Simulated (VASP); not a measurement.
# LuSi2Ru2 (I4/mmm) in VASP: single point with r2SCAN

Aim: the single point of LuSi2Ru2 with r2SCAN.

Program: VASP 6.6.1. These are calculated values, not measurements. Logs are shortened: lines on timing, memory, paths and dates and some standing lists are left out, and cuts for length are marked.

## (1) The cell of the first run

The structure is tetragonal, space group I4/mmm (No. 139). Conventional cell: a = 4.134 Å, b = 4.134 Å, c = 9.424 Å, α = 90.00°, β = 90.00°, γ = 90.00°. Within 3.2 Å of Ru (site symmetry -4m2) lie 4 Si at 2.35 Å and 4 Ru at 2.92 Å and 4 Lu at 3.13 Å. Lu (site symmetry 4/mmm) has 8 Ru at 3.13 Å and 10 Si at 3.17 to 3.48 Å and 4 Lu at 4.13 Å within 4.2 Å. Within 3.2 Å of Si (site symmetry 4mm) lie 4 Ru at 2.35 Å and 1 Si at 2.46 Å and 4 Lu at 3.17 Å.

## (2) Single point, r2SCAN

The input, POSCAR:

```
LuSi2Ru2
1.0
    0.0000000000      4.1340952994      0.0000002157
    4.1340952994      0.0000000000      0.0000002157
    2.0670478955      2.0670478955     -4.7119436455
Ru Lu Si
2 1 2
Direct
    0.7500000000      0.2500000000      0.5000000000
    0.2500000000      0.7500000000      0.5000000000
    0.0000000000      0.0000000000      0.0000000000
    0.3697262024      0.3697262024      0.2605475951
    0.6302737976      0.6302737976      0.7394524049
```

The input, INCAR.step1:

```
ALGO     = Normal         # electronic algorithm
EDIFF    = 1E-5           # SCF threshold, eV
ENCUT    = 660            # plane-wave cutoff, eV
GGA      = PE             # functional
GGA_COMPAT= F            
ISMEAR   = -1             # smearing method
LASPH    = T              # aspherical terms in the spheres
LCHARG   = F              # write CHGCAR
LREAL    = F              # projectors in reciprocal space
LWAVE    = T              # write WAVECAR
NBANDS   = 38             # bands
NELM     = 120            # most SCF steps
PREC     = Accurate       # precision mode
SIGMA    = 0.1            # smearing width, eV
```

The input, INCAR.step2:

```
ALGO     = Normal         # electronic algorithm
EDIFF    = 1E-6           # SCF threshold, eV
ENCUT    = 660            # plane-wave cutoff, eV
GGA_COMPAT= F            
ISIF     = 2              # what is computed and relaxed
ISMEAR   = -1             # smearing method
ISTART   = 1            
LASPH    = T              # aspherical terms in the spheres
LCHARG   = F              # write CHGCAR
LMIXTAU  = T            
LREAL    = F              # projectors in reciprocal space
LWAVE    = F              # write WAVECAR
METAGGA  = R2SCAN         # meta-GGA
NBANDS   = 38             # bands
NELM     = 120            # most SCF steps
PREC     = Accurate       # precision mode
SIGMA    = 0.1            # smearing width, eV
```

The input, KPOINTS:

```
k-points
0
Gamma
  5 5 5
```

Potentials or basis: VASP PAW PBE potentials, release 64 (Ru_pv, Lu, Si).

Launch:

```console
> cat potpaw_PBE.64/Ru_pv/POTCAR potpaw_PBE.64/Lu/POTCAR potpaw_PBE.64/Si/POTCAR > POTCAR
> cp INCAR.step1 INCAR
> mpirun -np 1 vasp_std > vasp.out
> cp INCAR.step2 INCAR
> mpirun -np 1 vasp_std > vasp.out
```

OUTCAR:

```text
EDIFF = 1E-6
   ENCUT = 660
   ISIF = 2
   ISMEAR = -1
   ISTART = 1
   LASPH = T
   LREAL = F
   METAGGA = R2SCAN
   NELM = 120
   PREC = Accurate

 ion  position               nearest neighbor table
   1  0.750  0.250  0.500-   4 2.35   5 2.35   5 2.35   4 2.35   2 2.92   2 2.92   2 2.92   2 2.92
                             3 3.13   3 3.13   3 3.13   3 3.13
   2  0.250  0.750  0.500-   4 2.35   5 2.35   5 2.35   4 2.35   1 2.92   1 2.92   1 2.92   1 2.92
                             3 3.13   3 3.13   3 3.13   3 3.13
   3  0.000  0.000  0.000-   1 3.13   2 3.13   1 3.13   2 3.13   1 3.13   2 3.13   1 3.13   2 3.13
                             4 3.17   5 3.17   5 3.17   4 3.17   5 3.17   4 3.17   5 3.17   4 3.17
   4  0.370  0.370  0.261-   2 2.35   1 2.35   1 2.35   2 2.35   5 2.46   3 3.17   3 3.17   3 3.17
                             3 3.17
   5  0.630  0.630  0.739-   2 2.35   1 2.35   1 2.35   2 2.35   4 2.46   3 3.17   3 3.17   3 3.17
                             3 3.17

  LATTYP: Found a body centered tetragonal cell.
 ALAT       =     4.1340952994
 C/A-ratio  =     2.2795526082

  Lattice vectors:

 A1 = (  -2.0670478955,   2.0670474039,   4.7119438612)
 A2 = (   2.0670474039,  -2.0670478955,   4.7119438612)
 A3 = (   2.0670478955,   2.0670478955,  -4.7119436455)

Analysis of symmetry for initial positions (statically):
=====================================================================
 Subroutine PRICEL returns:
 Original cell was already a primitive cell.

 Routine SETGRP: Setting up the symmetry group for a
 body centered tetragonal supercell.

 Subroutine GETGRP returns: Found 16 space group operations
 (whereof 16 operations were pure point group operations)
 out of a pool of 16 trial point group operations.

The static configuration has the point symmetry D_4h.

Analysis of symmetry for dynamics (positions and initial velocities):
=====================================================================
 Subroutine PRICEL returns:
 Original cell was already a primitive cell.

 Routine SETGRP: Setting up the symmetry group for a
 body centered tetragonal supercell.

 Subroutine GETGRP returns: Found 16 space group operations
 (whereof 16 operations were pure point group operations)
 out of a pool of 16 trial point group operations.

The dynamic configuration has the point symmetry D_4h.

 Subroutine INISYM returns: Found 16 space group operations
 (whereof 16 operations are pure point group operations),
 and found     1 'primitive' translations

----------------------------------------------------------------------------------------

                                     Primitive cell

  volume of cell :      80.5306

  direct lattice vectors                    reciprocal lattice vectors
     0.000000000  4.134095299  0.000000216    -0.000000006  0.241890887  0.106113331
     4.134095299  0.000000000  0.000000216     0.241890887 -0.000000006  0.106113331
     2.067047896  2.067047896 -4.711943645     0.000000011  0.000000011 -0.212226637

  length of vectors
     4.134095299  4.134095299  5.545068703     0.264142462  0.264142462  0.212226637

  position of ions in fractional coordinates (direct lattice)
     0.750000000  0.250000000  0.500000000
     0.250000000  0.750000000  0.500000000
     0.000000000  0.000000000  0.000000000
     0.369726202  0.369726202  0.260547595
     0.630273798  0.630273798  0.739452405

  ion indices of the primitive-cell ions
   primitive index   ion index
                 1           1
                 2           2
                 3           3
                 4           4
                 5           5

----------------------------------------------------------------------------------------

 KPOINTS: k-points

Automatic generation of k-mesh.
 Grid dimensions read from file:
 generate k-points for:    5    5    5

 Generating k-lattice:

  Cartesian coordinates                     Fractional coordinates (reciprocal lattice)
    -0.000000001  0.048378177  0.021222666     0.200000000  0.000000000 -0.000000000
     0.048378177 -0.000000001  0.021222666     0.000000000  0.200000000 -0.000000000
     0.000000002  0.000000002 -0.042445327     0.000000000  0.000000000  0.200000000

  Length of vectors
     0.052828492  0.052828492  0.042445327

  Shift w.r.t. Gamma in fractional coordinates (k-lattice)
     0.000000000  0.000000000  0.000000000

 Subroutine IBZKPT returns following result:
 ===========================================

 Found     18 irreducible k-points:

 Following reciprocal coordinates:
            Coordinates               Weight
  0.000000  0.000000  0.000000      1.000000
  0.200000  0.000000 -0.000000      8.000000
  0.400000  0.000000 -0.000000      8.000000
  0.200000  0.200000 -0.000000      8.000000
  0.400000  0.200000 -0.000000     16.000000
 -0.400000  0.200000  0.000000     16.000000
[... 10 lines left out ...]
 -0.000000 -0.000000  0.400000      2.000000
 -0.200000 -0.000000  0.400000      4.000000
   k-points           NKPTS =     18   k-points in BZ     NKDIM =     18   number of bands    NBANDS=     38
   number of dos      NEDOS =    301   number of ions     NIONS =      5
   total plane-waves  NPLWV =  62208
   dimension x,y,z NGX =    36 NGY =   36 NGZ =   48
   dimension x,y,z NGXF=    72 NGYF=   72 NGZF=   96
   ions per type =               2   1   2
   NGX,Y,Z   is equivalent  to a cutoff of  14.48, 14.48, 14.39 a.u.
   NGXF,Y,Z  is equivalent  to a cutoff of  28.95, 28.95, 28.78 a.u.
 SYSTEM =  unknown system
   PREC   = accura    normal or accurate (medium, high low for compatibility)
   ISTART =      1    job   : 0-new  1-cont  2-samecut
   ICHARG =      0    charge: 1-file 2-atom 10-const
   ISPIN  =      1    spin polarized calculation?
   LNONCOLLINEAR =      F non collinear calculations
   LSORBIT =      F    spin-orbit coupling
   LASPH  =      T    aspherical Exc in radial PAW
   ENCUT  =  660.0 eV  48.51 Ry    6.96 a.u.   8.66  8.66 11.62*2*pi/ulx,y,z
   NELM   =    120;   NELMIN=  2; NELMDL=  0     # of ELM steps
   EDIFF  = 0.1E-05   stopping-criterion for ELM
   LREAL  =      F    real-space projection
   EDIFFG = 0.1E-04   stopping-criterion for IOM
   NSW    =      0    number of steps for IOM
   IBRION =     -1    ionic relax: 0-MD 1-quasi-New 2-CG
   NFREE  =      0    steps in history (QN), initial steepest desc. (CG)
   ISIF   =      2    stress and relaxation
   ISYM   =      2    0-nonsym 1-usesym 2-fastsym
   POTIM  = 0.5000    time-step for ionic-motion
   TEBEG  =    0.0;   TEEND  =   0.0 temperature during run
   PSTRESS=    0.0 pullay stress
   NELECT =      61.0000    total number of electrons
   NUPDOWN=      -1.0000    fix difference up-down
   EMIN   =  10.00;   EMAX   =-10.00  energy-range for DOS
   EFERMI =   0.00;   METHOD = LEGACY
   ISMEAR =    -1;   SIGMA  =   0.10  broadening in eV -4-tet -1-fermi 0-gaus
   EFERMI_NEDOS =   21; number of points for ismear=-14 and -15
   IALGO  =     38    algorithm
   IMIX   =      4    mixing-type and parameters
     AMIX     =   0.40;   BMIX     =  1.00
     AMIX_MAG =   1.60;   BMIX_MAG =  1.00
  volume/ion in A,a.u.               =      16.11       108.69
  Fermi-wavevector in a.u.,A,eV,Ry     =   1.492328  2.820092 30.300776  2.227044
  Thomas-Fermi vector in A             =   2.604870
   LORBIT       =      0    0 simple, 1 ext, 2 COOP (PROOUT), +10 PAW based schemes
   METAGGA = R2SCAN    functional components
   LHFCALC =     F    Hartree Fock is set to
   AEXX    =    0.0000 exact exchange contribution
   IVDW    =     0    specifies the selected vdW correction
   LEPSILON=     F    determine dielectric tensor
   LRPA    =     F    only Hartree local field effects (RPA)
 non-spin polarized calculation
  energy-cutoff  :      660.00
  volume of cell :       80.53
 maximum number of plane-waves:      3139
   NGX = 17   NGY = 17   NGZ = 23

 number of electron      61.0000001 magnetization

 Free energy of the ion-electron system (eV)
  ---------------------------------------------------
  ext. energy  EPLUGINS =         0.00000000
  ---------------------------------------------------
  free energy    TOTEN  =      -111.16077109 eV

  energy without entropy =     -111.08681102  energy(sigma->0) =     -111.12379105

 E-fermi :   8.2571     XC(G=0): -13.1222

 val. band max:        8.1934195042   @ k =   0.4000   0.4000   0.2000
 cond. band min:       8.2665800890   @ k =  -0.2000   0.2000   0.0000
 fundamental gap:      0.0731605849
 Fermi energy:         8.2570569529

 k-point     1 :       0.0000    0.0000    0.0000
  band No.  band energies     occupation
      1     -49.6032      2.00000
      2     -35.3946      2.00000
      3     -35.3946      2.00000
      4     -35.1510      2.00000
      5     -35.1396      2.00000
      6     -35.1396      2.00000
[... 30 lines left out ...]
     37      12.9230      0.00000
     38      13.2540      0.00000

 k-point     2 :       0.2000    0.0000   -0.0000
  band No.  band energies     occupation
      1     -49.6030      2.00000
      2     -35.3730      2.00000
      3     -35.3705      2.00000
      4     -35.1668      2.00000
      5     -35.1643      2.00000
      6     -35.1445      2.00000
[... 30 lines left out ...]
     37      13.8095      0.00000
     38      14.1061      0.00000

 k-point     3 :       0.4000    0.0000   -0.0000
  band No.  band energies     occupation
      1     -49.6026      2.00000
      2     -35.3139      2.00000
      3     -35.3073      2.00000
      4     -35.2351      2.00000
      5     -35.2286      2.00000
      6     -35.1278      2.00000
[... 30 lines left out ...]
     37      13.7113      0.00000
[... 535 lines left out ...]
 k-point    17 :      -0.0000   -0.0000    0.4000
  band No.  band energies     occupation
      1     -49.6034      2.00000
      2     -35.3947      2.00000
      3     -35.3947      2.00000
      4     -35.1504      2.00000
      5     -35.1396      2.00000
      6     -35.1396      2.00000
[... 30 lines left out ...]
     37      13.0679      0.00000
     38      14.0473      0.00000

 k-point    18 :      -0.2000   -0.0000    0.4000
  band No.  band energies     occupation
      1     -49.6031      2.00000
      2     -35.3731      2.00000
      3     -35.3707      2.00000
      4     -35.1669      2.00000
      5     -35.1643      2.00000
      6     -35.1441      2.00000
[... 30 lines left out ...]
     37      12.7458      0.00000
     38      13.5456      0.00000

------------------------ aborting loop because EDIFF is reached ----------------------------------------

  FORCE on cell =-STRESS in cart. coord.  units (eV):
  Direction    XX          YY          ZZ          XY          YZ          ZX
  --------------------------------------------------------------------------------------
  -------------------------------------------------------------------------------------
  Total        0.3103819      0.3103819      0.1894264      0.0000000      0.0000000      0.0000000
  in kB        6.1751266      6.1751266      3.7686874      0.0000000      0.0000001      0.0000001
  external PRESSURE =       5.3729802 kB  Pullay stress =       0.0000000 kB

 VOLUME and BASIS-vectors are now :
 -----------------------------------------------------------------------------
  energy-cutoff  :      660.00
  volume of cell :       80.53
      direct lattice vectors                 reciprocal lattice vectors
     0.000000000  4.134095299  0.000000216    -0.000000006  0.241890887  0.106113331
     4.134095299  0.000000000  0.000000216     0.241890887 -0.000000006  0.106113331
     2.067047896  2.067047896 -4.711943645     0.000000011  0.000000011 -0.212226637

 POSITION                                       TOTAL-FORCE (eV/Angst)
 -----------------------------------------------------------------------------------
      2.06705      4.13410     -2.35597         0.000000      0.000000     -0.000000
      4.13410      2.06705     -2.35597         0.000000      0.000000     -0.000000
      0.00000      0.00000      0.00000        -0.000000     -0.000000     -0.000000
      2.06705      2.06705     -1.22769        -0.000000     -0.000000      0.047972
      4.13410      4.13410     -3.48426         0.000000      0.000000     -0.047972
 -----------------------------------------------------------------------------------
    total drift:                               -0.000000      0.000000     -0.000000

  FREE ENERGIE OF THE ION-ELECTRON SYSTEM (eV)
  ---------------------------------------------------
  free  energy   TOTEN  =      -111.1607710860 eV

  energy  without entropy=     -111.0868110171  energy(sigma->0) =     -111.12379105
```

Run time: 9.5 min. Hardware: 1 thread of Oxide Virtual Turin-like, shared host; peak memory 0.27 GiB.

Results:

```yaml
Free_energy: -111.1608 eV
Pressure: 0.5 GPa
Largest_force: 0.048 eV/Å
Band_gap_on_the_k_mesh: zero (an odd number of electrons rules out a gap without spin polarisation)
```

Forces on the atoms (eV/Å):
```
Ru   0.000  0.000  0.000
Ru   0.000  0.000  0.000
Lu   0.000  0.000  0.000
Si   0.000  0.000  0.048
Si   0.000  0.000 -0.048
```

Levels at points of the mesh, in eV from the Fermi level:
```
           k point  band 28  band 29  band 30  band 31  band 32  band 33
(0.00, 0.00, 0.00)    -0.63    -0.29    -0.29    -0.22     0.27     1.69
```

Caveat: the PAW data sets were made with another functional, which shifts forces and pressure a little; spin-orbit coupling is left out, which moves the levels of the heavy elements.

The gap in the log of VASP goes by the Fermi energy; the results here count the filled bands.